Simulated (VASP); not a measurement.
# BeSnP2 (P-4m2) in VASP: single point with PBEsol

Aim: the single point of BeSnP2 with PBEsol.

Program: VASP 6.6.1. These are calculated values, not measurements. Logs are shortened: lines on timing, memory, paths and dates and some standing lists are left out, and cuts for length are marked.

## 1. The cell of the first run

Symmetry: P-4m2, No. 115, tetragonal system. Conventional cell: a = 3.860 Å, b = 3.860 Å, c = 5.385 Å, α = 90.00°, β = 90.00°, γ = 90.00°. Be (site symmetry -4m2) has 4 P at 2.22 Å within 2.9 Å. P (site symmetry 2mm) has 2 Be at 2.22 Å and 2 Sn at 2.50 Å within 2.9 Å. Sn (site symmetry -4m2) has 4 P at 2.50 Å within 3.3 Å.

## 2. Single point, PBEsol

Input file INCAR:

```
PREC     = Accurate       # precision mode
ENCUT    = 520            # plane-wave cutoff, eV
EDIFF    = 1E-6           # SCF threshold, eV
ISMEAR   = 0              # smearing method
SIGMA    = 0.01           # smearing width, eV
LREAL    = F              # projectors in reciprocal space
LASPH    = T              # aspherical terms in the spheres
NELM     = 80             # most SCF steps
ALGO     = Normal         # electronic algorithm
ISIF     = 2              # what is computed and relaxed
LWAVE    = F              # write WAVECAR
LCHARG   = F              # write CHGCAR
GGA      = PS             # functional
NBANDS   = 21             # bands
```

Input file KPOINTS:

```
regular mesh
0
Gamma
  4 4 4
```

Input file POSCAR:

```
BeSnP2
1.0
    3.8603581537      0.0000000000      0.0000000000
    0.0000000000      3.8603581537      0.0000000000
    0.0000000000      0.0000000000      5.3845528526
Be P Sn
1 2 1
Direct
    0.0000000000      0.0000000000      0.0000000000
    0.0000000000      0.5000000000      0.2043383488
    0.5000000000      0.0000000000      0.7956616512
    0.5000000000      0.5000000000      0.5000000000
```

Potentials or basis: VASP PAW PBE potentials, release 64 (Be, P, Sn_d).

The run is started by

```console
$ cat potpaw_PBE.64/Be/POTCAR potpaw_PBE.64/P/POTCAR potpaw_PBE.64/Sn_d/POTCAR > POTCAR
$ mpirun -np 1 vasp_std > vasp.out
```

OUTCAR:

```text
PREC = Accurate
   ENCUT = 520
   EDIFF = 1E-6
   ISMEAR = 0
   LREAL = F
   LASPH = T
   NELM = 80
   ISIF = 2
   GGA = PS

 ion  position               nearest neighbor table
   1  0.000  0.000  0.000-   2 2.22   3 2.22   2 2.22   3 2.22
   2  0.000  0.500  0.204-   1 2.22   1 2.22   4 2.50   4 2.50
   3  0.500  0.000  0.796-   1 2.22   1 2.22   4 2.50   4 2.50
   4  0.500  0.500  0.500-   2 2.50   3 2.50   3 2.50   2 2.50

  LATTYP: Found a simple tetragonal cell.
 ALAT       =     3.8603581537
 C/A-ratio  =     1.3948324581

  Lattice vectors:

 A1 = (   3.8603581537,   0.0000000000,   0.0000000000)
 A2 = (   0.0000000000,   3.8603581537,   0.0000000000)
 A3 = (   0.0000000000,   0.0000000000,   5.3845528526)

Analysis of symmetry for initial positions (statically):
=====================================================================
 Subroutine PRICEL returns:
 Original cell was already a primitive cell.

 Routine SETGRP: Setting up the symmetry group for a
 simple tetragonal supercell.

 Subroutine GETGRP returns: Found  8 space group operations
 (whereof  8 operations were pure point group operations)
 out of a pool of 16 trial point group operations.

The static configuration has the point symmetry D_2d.

Analysis of symmetry for dynamics (positions and initial velocities):
=====================================================================
 Subroutine PRICEL returns:
 Original cell was already a primitive cell.

 Routine SETGRP: Setting up the symmetry group for a
 simple tetragonal supercell.

 Subroutine GETGRP returns: Found  8 space group operations
 (whereof  8 operations were pure point group operations)
 out of a pool of 16 trial point group operations.

The dynamic configuration has the point symmetry D_2d.

 Subroutine INISYM returns: Found  8 space group operations
 (whereof  8 operations are pure point group operations),
 and found     1 'primitive' translations

----------------------------------------------------------------------------------------

                                     Primitive cell

  volume of cell :      80.2426

  direct lattice vectors                    reciprocal lattice vectors
     3.860358154  0.000000000  0.000000000     0.259043322  0.000000000  0.000000000
     0.000000000  3.860358154  0.000000000     0.000000000  0.259043322  0.000000000
     0.000000000  0.000000000  5.384552853     0.000000000  0.000000000  0.185716442

  length of vectors
     3.860358154  3.860358154  5.384552853     0.259043322  0.259043322  0.185716442

  position of ions in fractional coordinates (direct lattice)
     0.000000000  0.000000000  0.000000000
     0.000000000  0.500000000  0.204338349
     0.500000000  0.000000000  0.795661651
     0.500000000  0.500000000  0.500000000

  ion indices of the primitive-cell ions
   primitive index   ion index
                 1           1
                 2           2
                 3           3
                 4           4

----------------------------------------------------------------------------------------

 KPOINTS: regular mesh

Automatic generation of k-mesh.
 Grid dimensions read from file:
 generate k-points for:    4    4    4

 Generating k-lattice:

  Cartesian coordinates                     Fractional coordinates (reciprocal lattice)
     0.064760830  0.000000000  0.000000000     0.250000000  0.000000000  0.000000000
     0.000000000  0.064760830  0.000000000     0.000000000  0.250000000  0.000000000
     0.000000000  0.000000000  0.046429111     0.000000000  0.000000000  0.250000000

  Length of vectors
     0.064760830  0.064760830  0.046429111

  Shift w.r.t. Gamma in fractional coordinates (k-lattice)
     0.000000000  0.000000000  0.000000000

 Subroutine IBZKPT returns following result:
 ===========================================

 Found     18 irreducible k-points:

 Following reciprocal coordinates:
            Coordinates               Weight
  0.000000  0.000000  0.000000      1.000000
  0.250000  0.000000  0.000000      4.000000
  0.500000  0.000000  0.000000      2.000000
  0.250000  0.250000  0.000000      4.000000
  0.500000  0.250000  0.000000      4.000000
  0.500000  0.500000  0.000000      1.000000
[... 10 lines left out ...]
  0.500000  0.250000  0.500000      4.000000
  0.500000  0.500000  0.500000      1.000000
   k-points           NKPTS =     18   k-points in BZ     NKDIM =     18   number of bands    NBANDS=     21
   number of dos      NEDOS =    301   number of ions     NIONS =      4
   total plane-waves  NPLWV =  36000
   dimension x,y,z NGX =    30 NGY =   30 NGZ =   40
   dimension x,y,z NGXF=    60 NGYF=   60 NGZF=   80
   ions per type =               1   2   1
   NGX,Y,Z   is equivalent  to a cutoff of  12.92, 12.92, 12.35 a.u.
   NGXF,Y,Z  is equivalent  to a cutoff of  25.84, 25.84, 24.70 a.u.
 SYSTEM =  unknown system
   PREC   = accura    normal or accurate (medium, high low for compatibility)
   ISTART =      0    job   : 0-new  1-cont  2-samecut
   ICHARG =      2    charge: 1-file 2-atom 10-const
   ISPIN  =      1    spin polarized calculation?
   LNONCOLLINEAR =      F non collinear calculations
   LSORBIT =      F    spin-orbit coupling
   LASPH  =      T    aspherical Exc in radial PAW
   ENCUT  =  520.0 eV  38.22 Ry    6.18 a.u.   7.18  7.18 10.01*2*pi/ulx,y,z
   NELM   =     80;   NELMIN=  2; NELMDL= -5     # of ELM steps
   EDIFF  = 0.1E-05   stopping-criterion for ELM
   LREAL  =      F    real-space projection
   EDIFFG = 0.1E-04   stopping-criterion for IOM
   NSW    =      0    number of steps for IOM
   IBRION =     -1    ionic relax: 0-MD 1-quasi-New 2-CG
   NFREE  =      0    steps in history (QN), initial steepest desc. (CG)
   ISIF   =      2    stress and relaxation
   ISYM   =      2    0-nonsym 1-usesym 2-fastsym
   POTIM  = 0.5000    time-step for ionic-motion
   TEBEG  =    0.0;   TEEND  =   0.0 temperature during run
   PSTRESS=    0.0 pullay stress
   NELECT =      26.0000    total number of electrons
   NUPDOWN=      -1.0000    fix difference up-down
   EMIN   =  10.00;   EMAX   =-10.00  energy-range for DOS
   EFERMI =   0.00;   METHOD = LEGACY
   ISMEAR =     0;   SIGMA  =   0.01  broadening in eV -4-tet -1-fermi 0-gaus
   EFERMI_NEDOS =   21; number of points for ismear=-14 and -15
   IALGO  =     38    algorithm
   IMIX   =      4    mixing-type and parameters
     AMIX     =   0.40;   BMIX     =  1.00
     AMIX_MAG =   1.60;   BMIX_MAG =  1.00
  volume/ion in A,a.u.               =      20.06       135.38
  Fermi-wavevector in a.u.,A,eV,Ry     =   1.124426  2.124858 17.202316  1.264335
  Thomas-Fermi vector in A             =   2.261098
   LORBIT       =      0    0 simple, 1 ext, 2 COOP (PROOUT), +10 PAW based schemes
   GGA     = PS    functional components
   LHFCALC =     F    Hartree Fock is set to
   AEXX    =    0.0000 exact exchange contribution
   IVDW    =     0    specifies the selected vdW correction
   LEPSILON=     F    determine dielectric tensor
   LRPA    =     F    only Hartree local field effects (RPA)
 non-spin polarized calculation
 Gauss-broadening in eV      SIGMA  =   0.01
  energy-cutoff  :      520.00
  volume of cell :       80.24
 maximum number of plane-waves:      2188
 NGX is ok and might be reduce to    30
   NGX = 15   NGY = 15   NGZ = 21

 number of electron      26.0000004 magnetization

 Free energy of the ion-electron system (eV)
  ---------------------------------------------------
  ext. energy  EPLUGINS =         0.00000000
  ---------------------------------------------------
  free energy    TOTEN  =       -20.52367742 eV

  energy without entropy =      -20.52367742  energy(sigma->0) =      -20.52367742

 E-fermi :   5.5503     XC(G=0):  -9.7072

 val. band max:        5.4991600750   @ k =   0.0000   0.0000   0.0000
 cond. band min:       5.9168075795   @ k =   0.5000   0.5000   0.0000
 fundamental gap:      0.4176475045
 Fermi energy:         5.5502819044

 k-point     1 :       0.0000    0.0000    0.0000
  band No.  band energies     occupation
      1     -15.8940      2.00000
      2     -15.8361      2.00000
      3     -15.8361      2.00000
      4     -15.7990      2.00000
      5     -15.7806      2.00000
      6      -6.9790      2.00000
[... 13 lines left out ...]
     20      14.6387      0.00000
     21      14.8852      0.00000

 k-point     2 :       0.2500    0.0000    0.0000
  band No.  band energies     occupation
      1     -15.8764      2.00000
      2     -15.8486      2.00000
      3     -15.8353      2.00000
      4     -15.7914      2.00000
      5     -15.7869      2.00000
      6      -6.4987      2.00000
[... 13 lines left out ...]
     20      13.1194      0.00000
     21      13.8009      0.00000

 k-point     3 :       0.5000    0.0000    0.0000
  band No.  band energies     occupation
      1     -15.8667      2.00000
      2     -15.8561      2.00000
      3     -15.8345      2.00000
      4     -15.7931      2.00000
      5     -15.7808      2.00000
      6      -5.5689      2.00000
[... 13 lines left out ...]
     20      12.5325      0.00000
     21      13.1844      0.00000
[... 313 lines left out ...]
 k-point    17 :       0.5000    0.2500    0.5000
  band No.  band energies     occupation
      1     -15.8665      2.00000
      2     -15.8536      2.00000
      3     -15.8258      2.00000
      4     -15.8006      2.00000
      5     -15.7773      2.00000
      6      -4.8569      2.00000
[... 13 lines left out ...]
     20      13.3783      0.00000
     21      13.6422      0.00000

 k-point    18 :       0.5000    0.5000    0.5000
  band No.  band energies     occupation
      1     -15.8652      2.00000
      2     -15.8652      2.00000
      3     -15.8080      2.00000
      4     -15.8043      2.00000
      5     -15.7736      2.00000
      6      -4.0796      2.00000
[... 13 lines left out ...]
     20      11.5591      0.00000
     21      12.4926      0.00000

------------------------ aborting loop because EDIFF is reached ----------------------------------------

  FORCE on cell =-STRESS in cart. coord.  units (eV):
  Direction    XX          YY          ZZ          XY          YZ          ZX
  --------------------------------------------------------------------------------------
  -------------------------------------------------------------------------------------
  Total       -0.4246568     -0.4246568     -0.8019811      0.0000000      0.0000000      0.0000000
  in kB       -8.4789833     -8.4789833    -16.0128960      0.0000000      0.0000000      0.0000000
  external PRESSURE =     -10.9902875 kB  Pullay stress =       0.0000000 kB

 VOLUME and BASIS-vectors are now :
 -----------------------------------------------------------------------------
  energy-cutoff  :      520.00
  volume of cell :       80.24
      direct lattice vectors                 reciprocal lattice vectors
     3.860358154  0.000000000  0.000000000     0.259043322  0.000000000  0.000000000
     0.000000000  3.860358154  0.000000000     0.000000000  0.259043322  0.000000000
     0.000000000  0.000000000  5.384552853     0.000000000  0.000000000  0.185716442

 POSITION                                       TOTAL-FORCE (eV/Angst)
 -----------------------------------------------------------------------------------
      0.00000      0.00000      0.00000        -0.000000      0.000000      0.000000
      0.00000      1.93018      1.10027        -0.000000      0.000000     -0.165989
      1.93018      0.00000      4.28428         0.000000     -0.000000      0.165989
      1.93018      1.93018      2.69228        -0.000000      0.000000      0.000000
 -----------------------------------------------------------------------------------
    total drift:                                0.000000      0.000000      0.000000

  FREE ENERGIE OF THE ION-ELECTRON SYSTEM (eV)
  ---------------------------------------------------
  free  energy   TOTEN  =       -20.5236774244 eV

  energy  without entropy=      -20.5236774244  energy(sigma->0) =      -20.52367742
```

It took 37 s on 1 thread of Intel Xeon 8259CL, shared host; peak memory 0.19 GiB.

What came out:

```yaml
Free_energy: -20.5237 eV
Pressure: -1.1 GPa
Largest_force: 0.166 eV/Å
Band_gap_on_the_k_mesh: 0.42 eV (least direct gap 1.18 eV)
```

Forces on the atoms (eV/Å):
```
Be   0.000  0.000  0.000
P    0.000  0.000 -0.166
P    0.000  0.000  0.166
Sn   0.000  0.000  0.000
```

Caveat: the PAW data sets were made with another functional, which shifts forces and pressure a little; spin-orbit coupling is left out, which moves the levels of the heavy elements.
